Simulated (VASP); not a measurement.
Si, 1 atom in the cell. Symmetry: P6/mmm, No. 191, hexagonal system. The conventional cell has a = 2.496 Å, b = 2.496 Å, c = 2.368 Å, α = 90.00°, β = 90.00°, γ = 120.00°. Around Si (site symmetry 6/mmm) lie 8 Si at 2.37 to 2.50 Å. This isn't the form of Si at room conditions, which is diamond.

| Property | Result |
| --- | --- |
| Program | VASP 6.6.1 |
| Task | single point |
| Functional | PBE |
| Potentials or basis | VASP PAW PBE potentials, release 64 (Si) |
| Cutoff | 520 eV |
| k mesh | 17 × 17 × 16 |
| Occupations | fermi-dirac, width 0.1 eV |
| Spin | no spin polarisation |
| Dipole correction | no |
| Further INCAR settings | ALGO = Normal; EDIFF = 1e-06; NBANDS = 8 |

Potentials or basis: VASP PAW PBE potentials, release 64 (Si).

Launch:

```console
$ cat potpaw_PBE.64/Si/POTCAR > POTCAR
$ mpirun -np 1 vasp_std > vasp.out
```

Hardware: 1 thread of Intel Xeon 6975P-C (shared host).

Task: Estimate the wall time of this run.

Result: It took 11 s on 1 thread of Intel Xeon 6975P-C, on a shared host, peak memory 0.14 GiB. Counts: scf iterations 10, k points 297.
